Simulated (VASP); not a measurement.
Computed with PBE GGA, VASP's PBE PAW potentials (set 64) (plane waves; VASP).

A VASP calculation is set up with these files.

File KPOINTS:
```
Automatic mesh
0
Gamma
1 1 1
0 0 0
```

### POSCAR
```
Al35N35
1
    4.6932676572    -8.1289780179     0.0000000000
    4.6932676572     8.1289780179     0.0000000000
    0.0000000000     0.0000000000    10.0192026156
Al N
35 35
Direct
  0.2222220000   0.1111110000   0.2500000000
  0.1111110000   0.2222220000   0.0000000000
  0.2222220000   0.1111110000   0.7500000000
  0.1133600000   0.2265870000   0.5003830000
  0.2238100000   0.4399910000   0.2494160000
  0.1111110000   0.5555560000   0.0000000000
  0.2228900000   0.4401280000   0.7468710000
  0.1048100000   0.5546670000   0.5049030000
  0.2222220000   0.7777780000   0.2500000000
  0.1111110000   0.8888890000   0.0000000000
  0.2222220000   0.7777780000   0.7500000000
  0.1111110000   0.8888890000   0.5000000000
  0.5555560000   0.1111110000   0.2500000000
  0.4444440000   0.2222220000   0.0000000000
  0.5555560000   0.1111110000   0.7500000000
  0.4441350000   0.2187580000   0.5049380000
  0.5574250000   0.4490560000   0.2540410000
  0.4444440000   0.5555560000   0.0000000000
  0.5564410000   0.4405760000   0.7526900000
  0.5615140000   0.7786630000   0.2530780000
  0.4444440000   0.8888890000   0.0000000000
  0.5544260000   0.7795120000   0.7527160000
  0.4499880000   0.8937580000   0.5022510000
  0.8888890000   0.1111110000   0.2500000000
  0.7777780000   0.2222220000   0.0000000000
  0.8888890000   0.1111110000   0.7500000000
  0.7777780000   0.2222220000   0.5000000000
  0.8888890000   0.4444440000   0.2500000000
  0.7777780000   0.5555560000   0.0000000000
  0.8888890000   0.4444440000   0.7500000000
  0.7776750000   0.5610050000   0.5030250000
  0.8888890000   0.7777780000   0.2500000000
  0.7777780000   0.8888890000   0.0000000000
  0.8888890000   0.7777780000   0.7500000000
  0.7702820000   0.8858100000   0.4982250000
  0.2222220000   0.1111110000   0.4410000000
  0.1111110000   0.2222220000   0.1910000000
  0.2222220000   0.1111110000   0.9410000000
  0.1111110000   0.2222220000   0.6910000000
  0.1111110000   0.5555560000   0.1910000000
  0.2222220000   0.4444440000   0.9410000000
  0.1111110000   0.5555560000   0.6910000000
  0.2222220000   0.7777780000   0.4410000000
  0.1111110000   0.8888890000   0.1910000000
  0.2222220000   0.7777780000   0.9410000000
  0.1111110000   0.8888890000   0.6910000000
  0.5555560000   0.1111110000   0.4410000000
  0.4444440000   0.2222220000   0.1910000000
  0.5555560000   0.1111110000   0.9410000000
  0.4444440000   0.2222220000   0.6910000000
  0.5549060000   0.4475980000   0.4435610000
  0.4455620000   0.5558670000   0.1875580000
  0.5555560000   0.4444440000   0.9410000000
  0.4407310000   0.5569100000   0.6942120000
  0.5537430000   0.7800950000   0.4366460000
  0.4444440000   0.8888890000   0.1910000000
  0.5555560000   0.7777780000   0.9410000000
  0.4444440000   0.8888890000   0.6910000000
  0.8888890000   0.1111110000   0.4410000000
  0.7777780000   0.2222220000   0.1910000000
  0.8888890000   0.1111110000   0.9410000000
  0.7777780000   0.2222220000   0.6910000000
  0.8888890000   0.4444440000   0.4410000000
  0.7777780000   0.5555560000   0.1910000000
  0.8888890000   0.4444440000   0.9410000000
  0.7777780000   0.5555560000   0.6910000000
  0.8888890000   0.7777780000   0.4410000000
  0.7777780000   0.8888890000   0.1910000000
  0.8888890000   0.7777780000   0.9410000000
  0.7777780000   0.8888890000   0.6910000000
```

INCAR:
```
SYSTEM = Al35N35
PREC = Normal
ENCUT = 400
EDIFF = 1E-5
NELM = 100
ALGO = Fast
LREAL = Auto
LASPH = .TRUE.
ISMEAR = 0
SIGMA = 0.05
GGA = PE
LWAVE = .FALSE.
LCHARG = .FALSE.
NELMIN = 4
ISYM = 0
NELECT = 278.0
IBRION = 2
ISIF = 2
NSW = 60
EDIFFG = -0.03
```

POTCAR, in this order: Al N (PBE.64 set). Program: vasp_gam.

The run wrote:

OSZICAR:
```
...
RMM:   3    -0.524316938806E+03    0.11340E-01   -0.16011E-03   350   0.124E-01    0.153E-01
RMM:   4    -0.524320437283E+03   -0.34985E-02   -0.57760E-04   343   0.836E-02    0.108E-01
RMM:   5    -0.524320509725E+03   -0.72442E-04   -0.11024E-04   305   0.278E-02    0.388E-02
RMM:   6    -0.524320515853E+03   -0.61273E-05   -0.28313E-05   233   0.130E-02
  15 F= -.52432052E+03 E0= -.52429473E+03  d E =-.332167E-01
       N       E                     dE             d eps       ncg     rms          rms(c)
DAV:   1    -0.524331196816E+03   -0.10687E-01   -0.51760E+00   350   0.567E+00    0.410E-01
RMM:   2    -0.524341393307E+03   -0.10196E-01   -0.88919E-02   350   0.679E-01    0.978E-01
RMM:   3    -0.524338357596E+03    0.30357E-02   -0.14639E-02   364   0.252E-01    0.482E-01
RMM:   4    -0.524341299570E+03   -0.29420E-02   -0.32451E-03   350   0.127E-01    0.109E+00
RMM:   5    -0.524335726508E+03    0.55731E-02   -0.15365E-03   351   0.106E-01    0.198E-01
RMM:   6    -0.524336669918E+03   -0.94341E-03   -0.22487E-03   354   0.104E-01    0.651E-02
RMM:   7    -0.524336699611E+03   -0.29692E-04   -0.27962E-04   351   0.363E-02    0.272E-02
RMM:   8    -0.524336703973E+03   -0.43620E-05   -0.83670E-05   328   0.178E-02
  16 F= -.52433670E+03 E0= -.52431099E+03  d E =-.161881E-01
       N       E                     dE             d eps       ncg     rms          rms(c)
DAV:   1    -0.524336716853E+03   -0.17242E-04   -0.82437E-03   404   0.227E-01    0.174E-02
RMM:   2    -0.524336736791E+03   -0.19938E-04   -0.14204E-04   347   0.270E-02    0.463E-02
RMM:   3    -0.524336729995E+03    0.67962E-05   -0.22246E-05   226   0.106E-02    0.290E-02
RMM:   4    -0.524336734322E+03   -0.43275E-05   -0.65134E-06   212   0.632E-03
  17 F= -.52433673E+03 E0= -.52431089E+03  d E =-.162185E-01
       N       E                     dE             d eps       ncg     rms          rms(c)
DAV:   1    -0.524342392809E+03   -0.56628E-02   -0.24333E+00   364   0.391E+00    0.777E-01
RMM:   2    -0.524483884342E+03   -0.14149E+00   -0.10774E-01   350   0.595E-01    0.329E+00
RMM:   3    -0.524340401934E+03    0.14348E+00   -0.32858E-02   351   0.371E-01    0.115E+00
RMM:   4    -0.524341612712E+03   -0.12108E-02   -0.68387E-03   351   0.157E-01    0.566E-01
RMM:   5    -0.524348423014E+03   -0.68103E-02   -0.76245E-03   371   0.133E-01    0.149E+00
RMM:   6    -0.524341847849E+03    0.65752E-02   -0.26185E-03   355   0.138E-01    0.548E-01
RMM:   7    -0.524345508236E+03   -0.36604E-02   -0.13398E-03   354   0.102E-01    0.876E-01
RMM:   8    -0.524342156333E+03    0.33519E-02   -0.53888E-04   347   0.507E-02    0.197E-01
RMM:   9    -0.524343156315E+03   -0.99998E-03   -0.20058E-04   320   0.540E-02    0.142E-01
RMM:  10    -0.524343075988E+03    0.80327E-04   -0.38223E-05   246   0.105E-02    0.453E-02
RMM:  11    -0.524343098354E+03   -0.22366E-04   -0.11527E-05   217   0.113E-02    0.434E-03
RMM:  12    -0.524343098675E+03   -0.32125E-06   -0.15171E-06   156   0.258E-03
  18 F= -.52434310E+03 E0= -.52431724E+03  d E =-.636435E-02
       N       E                     dE             d eps       ncg     rms          rms(c)
DAV:   1    -0.524343209574E+03   -0.11122E-03   -0.73881E-02   380   0.682E-01    0.127E-01
RMM:   2    -0.524350201213E+03   -0.69916E-02   -0.29410E-03   350   0.100E-01    0.139E+00
RMM:   3    -0.524341187546E+03    0.90137E-02   -0.13520E-03   350   0.101E-01    0.116E-01
RMM:   4    -0.524343197461E+03   -0.20099E-02   -0.40405E-04   334   0.637E-02    0.977E-02
RMM:   5    -0.524343231009E+03   -0.33548E-04   -0.89376E-05   302   0.217E-02    0.332E-02
RMM:   6    -0.524343239491E+03   -0.84820E-05   -0.23345E-05   228   0.118E-02
  19 F= -.52434324E+03 E0= -.52431743E+03  d E =-.650517E-02
       N       E                     dE             d eps       ncg     rms          rms(c)
DAV:   1    -0.524344987484E+03   -0.17565E-02   -0.15293E+00   364   0.305E+00    0.306E-01
RMM:   2    -0.524377599887E+03   -0.32612E-01   -0.29498E-02   350   0.353E-01    0.338E+00
RMM:   3    -0.524337358500E+03    0.40241E-01   -0.73010E-03   351   0.248E-01    0.461E-01
RMM:   4    -0.524346371497E+03   -0.90130E-02   -0.24519E-03   352   0.160E-01    0.242E-01
RMM:   5    -0.524346237520E+03    0.13398E-03   -0.65561E-04   350   0.637E-02    0.888E-02
RMM:   6    -0.524346164489E+03    0.73032E-04   -0.68233E-04   351   0.504E-02    0.419E-02
RMM:   7    -0.524346167067E+03   -0.25784E-05   -0.73183E-05   305   0.183E-02
  20 F= -.52434617E+03 E0= -.52432042E+03  d E =-.292758E-02
       N       E                     dE             d eps       ncg     rms          rms(c)
DAV:   1    -0.524346161620E+03    0.28683E-05   -0.73756E-03   412   0.213E-01    0.257E-02
RMM:   2    -0.524346417213E+03   -0.25559E-03   -0.18531E-04   350   0.274E-02    0.293E-01
RMM:   3    -0.524346066037E+03    0.35118E-03   -0.55195E-05   273   0.226E-02    0.324E-02
RMM:   4    -0.524346168857E+03   -0.10282E-03   -0.19689E-05   225   0.152E-02    0.203E-02
RMM:   5    -0.524346169331E+03   -0.47431E-06   -0.41736E-06   201   0.478E-03
  21 F= -.52434617E+03 E0= -.52432041E+03  d E =-.292984E-02
       N       E                     dE             d eps       ncg     rms          rms(c)
DAV:   1    -0.524346848136E+03   -0.67928E-03   -0.78167E-01   364   0.214E+00    0.144E-01
RMM:   2    -0.524349622540E+03   -0.27744E-02   -0.11607E-02   350   0.233E-01    0.785E-01
RMM:   3    -0.524347082422E+03    0.25401E-02   -0.20986E-03   355   0.103E-01    0.170E-01
RMM:   4    -0.524347951298E+03   -0.86888E-03   -0.54695E-04   353   0.627E-02    0.240E-01
RMM:   5    -0.524347588259E+03    0.36304E-03   -0.19099E-04   346   0.304E-02    0.531E-02
RMM:   6    -0.524347569119E+03    0.19140E-04   -0.27190E-04   349   0.315E-02    0.188E-02
RMM:   7    -0.524347570857E+03   -0.17379E-05   -0.26554E-05   233   0.113E-02
  22 F= -.52434757E+03 E0= -.52432182E+03  d E =-.140153E-02
       N       E                     dE             d eps       ncg     rms          rms(c)
DAV:   1    -0.524347570409E+03   -0.12905E-05   -0.35898E-04   356   0.473E-02    0.548E-03
RMM:   2    -0.524347574994E+03   -0.45841E-05   -0.10144E-05   209   0.722E-03    0.282E-02
RMM:   3    -0.524347570500E+03    0.44937E-05   -0.17995E-06   192   0.319E-03    0.457E-03
RMM:   4    -0.524347571330E+03   -0.83065E-06   -0.30895E-07    98   0.187E-03
  23 F= -.52434757E+03 E0= -.52432186E+03  d E =-.140200E-02
       N       E                     dE             d eps       ncg     rms          rms(c)
DAV:   1    -0.524348085879E+03   -0.51538E-03   -0.35592E-01   364   0.142E+00    0.226E-01
RMM:   2    -0.524374441789E+03   -0.26356E-01   -0.10434E-02   350   0.191E-01    0.316E+00
RMM:   3    -0.524338990635E+03    0.35451E-01   -0.50260E-03   352   0.214E-01    0.268E-01
RMM:   4    -0.524348025248E+03   -0.90346E-02   -0.16626E-03   351   0.138E-01    0.208E-01
RMM:   5    -0.524348287293E+03   -0.26204E-03   -0.36616E-04   340   0.573E-02    0.785E-02
RMM:   6    -0.524348276600E+03    0.10693E-04   -0.13068E-04   329   0.251E-02    0.366E-02
RMM:   7    -0.524348278745E+03   -0.21448E-05   -0.30010E-05   243   0.112E-02
  24 F= -.52434828E+03 E0= -.52432255E+03  d E =-.707415E-03
       N       E                     dE             d eps       ncg     rms          rms(c)
DAV:   1    -0.524348279717E+03   -0.31164E-05   -0.17075E-03   396   0.988E-02    0.170E-02
RMM:   2    -0.524348417092E+03   -0.13737E-03   -0.57901E-05   274   0.144E-02    0.218E-01
RMM:   3    -0.524348215744E+03    0.20135E-03   -0.28353E-05   230   0.165E-02    0.191E-02
RMM:   4    -0.524348279550E+03   -0.63806E-04   -0.10356E-05   205   0.114E-02    0.142E-02
RMM:   5    -0.524348281451E+03   -0.19012E-05   -0.16257E-06   162   0.349E-03
  25 F= -.52434828E+03 E0= -.52432258E+03  d E =-.710121E-03
```

File OUTCAR:
```
------------------------ aborting loop because EDIFF is reached ----------------------------------------
  FORCE on cell =-STRESS in cart. coord.  units (eV):
  Direction    XX          YY          ZZ          XY          YZ          ZX
  --------------------------------------------------------------------------------------
  Total      -18.0090833    -20.1407625    -30.7984926     -1.9818946      0.2451835     -0.4316679
  in kB      -37.7422479    -42.2096805    -64.5454476     -4.1535239      0.5138395     -0.9046611
  external PRESSURE =     -48.1657920 kB  Pullay stress =       0.0000000 kB
  volume of cell :      764.49
      direct lattice vectors                 reciprocal lattice vectors
     4.693267657 -8.128978018  0.000000000     0.106535582 -0.061508347  0.000000000
     4.693267657  8.128978018  0.000000000     0.106535582  0.061508347  0.000000000
     0.000000000  0.000000000 10.019202616     0.000000000  0.000000000  0.099808342
  FREE ENERGIE OF THE ION-ELECTRON SYSTEM (eV)
  ---------------------------------------------------
  free  energy   TOTEN  =      -524.3482814512 eV

  energy  without entropy=     -524.2968788542  energy(sigma->0) =     -524.32258015

 reached required accuracy - stopping structural energy minimisation
```
(Selected blocks of OUTCAR.)

### CONTCAR
```
Al35N35
   1.00000000000000
     4.6932676571999998   -8.1289780178999997    0.0000000000000000
     4.6932676571999998    8.1289780178999997    0.0000000000000000
     0.0000000000000000    0.0000000000000000   10.0192026155999994
  Al              N
    35    35
Direct
     0.2237689042389341    0.1118890788748647    0.2483028941876027
     0.1049050744942694    0.2107568015533180    0.9973518547978043
     0.2255922217979318    0.1098730601460679    0.7530743928383967
     0.0918837028816092    0.1818960203038345    0.5153018342346030
     0.2254109318912782    0.4461483505997819    0.1804861998551430
     0.1049917731446812    0.5611337968893095    0.9973433803227859
     0.2217734856632554    0.4443381776358821    0.7596983280157565
     0.0918779030827632    0.5768908976766727    0.5152778862141482
     0.2237553035755798    0.7788963364208398    0.2482694163629924
     0.1106355126156864    0.8887666544605284    0.0020432038990142
     0.2256158312764588    0.7826554851651378    0.7530529259108233
     0.1104270720605269    0.8886667860169237    0.4994561107485616
     0.5557149026307833    0.1113672002355389    0.2492661846035308
     0.4456537179192747    0.2215519869826802    0.0004308230301602
     0.5557096422827184    0.1113093354749480    0.7514591491542038
     0.4429369736796664    0.2220734892124003    0.5034403177265669
     0.5556700692655863    0.4449837967581311    0.2467539210218208
     0.4553523525227120    0.5611899328486928    0.9861369887997785
     0.5571533828261059    0.4435275075996623    0.7496621632308205
     0.5557180367581481    0.7776632756031278    0.2467808085187705
     0.4456605853314394    0.8910353733729032    0.0004146612254810
     0.5572170605780443    0.7805522950338951    0.7496551410686727
     0.4430403908261236    0.8879045207870998    0.5034390712033114
     0.8887432734269930    0.1113931184371061    0.2495670562518716
     0.7767271606874733    0.2218367334207699    0.0017005215281807
     0.8837602430177199    0.1091479536851638    0.7526182127089349
     0.7768536713646603    0.2219396540435271    0.5016038474533557
     0.8887517426638574    0.4443401234073817    0.2495347599534910
     0.7788995151339193    0.5564298188683700    0.0010608566341484
     0.8837210837952696    0.4414479980931784    0.7525930485884207
     0.7744137767837197    0.5574400936569973    0.5005461995402808
     0.8890700660197858    0.7780376207402488    0.2493033391127576
     0.7789392103112136    0.8894227495018696    0.0010411613535741
     0.8886515504426103    0.7778083766998591    0.7508472521963855
     0.7744677550547259    0.8839622287427784    0.5005643238794287
     0.2225088441640357    0.1114802804138337    0.4412394864965364
     0.1104462259125556    0.2199702675178543    0.1902484022746262
     0.2228425173639738    0.1097690860365636    0.9414267871828803
     0.1118454049220419    0.2240919559883042    0.6956419855202991
     0.1104631435174964    0.5575273838545349    0.1902248034973689
     0.2180517126536212    0.4424857549855883    0.9601212011779086
     0.1118297090993245    0.5546980401947381    0.6956437955340891
     0.2225262004091620    0.7779575053804207    0.4411853374420832
     0.1117507951339504    0.8893748370196042    0.1930603874785285
     0.2228690585719434    0.7799625365136452    0.9414096475768340
     0.1113303507335445    0.8891048908103518    0.6900983553615458
     0.5562542881418696    0.1116244073947138    0.4411431179995221
     0.4437885201781497    0.2214417288996371    0.1906328279532663
     0.5562821511852547    0.1116048005732177    0.9417259651767624
     0.4442551669163414    0.2214268285684241    0.6921005246915638
     0.5651113063265542    0.4309657361833976    0.4333218299741112
     0.4500558240361283    0.5585435185805093    0.1832115085420458
     0.5595862797829910    0.4417963107718595    0.9418179311683681
     0.4428315260691170    0.5549071326903163    0.7277309378429241
     0.5651684394566993    0.8011360946247407    0.4333192943873618
     0.4438293967571625    0.8893208943900193    0.1906551886280758
     0.5596666334294678    0.7848398287701878    0.9418472061080507
     0.4442761167568311    0.8897230109682803    0.6921312696008658
     0.8913090202762157    0.1142683388578602    0.4418517173740479
     0.7787863886309321    0.2228807107360692    0.1929821656719875
     0.8869891426655624    0.1104169816995481    0.9412180987421518
     0.7773663652532894    0.2221207049788581    0.6915148893516416
     0.8913763613592902    0.4440535304733542    0.4418541008496926
     0.7797768449332052    0.5565588158988943    0.1916611698632859
     0.8870735381540654    0.4435328698987449    0.9412103605109756
     0.7793465839555547    0.5563744008237010    0.6902055386833335
     0.8898415255332005    0.7783593081882566    0.4414735963231003
     0.7798039759170794    0.8902226423543756    0.1916349790617811
     0.8896294044481333    0.7782742878067586    0.9416427593945728
     0.7793653573097349    0.8898889482033580    0.6902485963863194
```

At this cut-off the stress carries a Pulay error, which pulls relaxed volumes low. The cell is charged, with a uniform compensating background. The supercell is sampled at Γ alone, which is coarse: total energies, pressure and levels can be off, energies of defects by several tenths of an eV.

The cell is a supercell with a defect, built from AlN (wurtzite): vac_Al-vac_N, charge +2. The run is not spin-polarised, so no state with unpaired spins was tried.
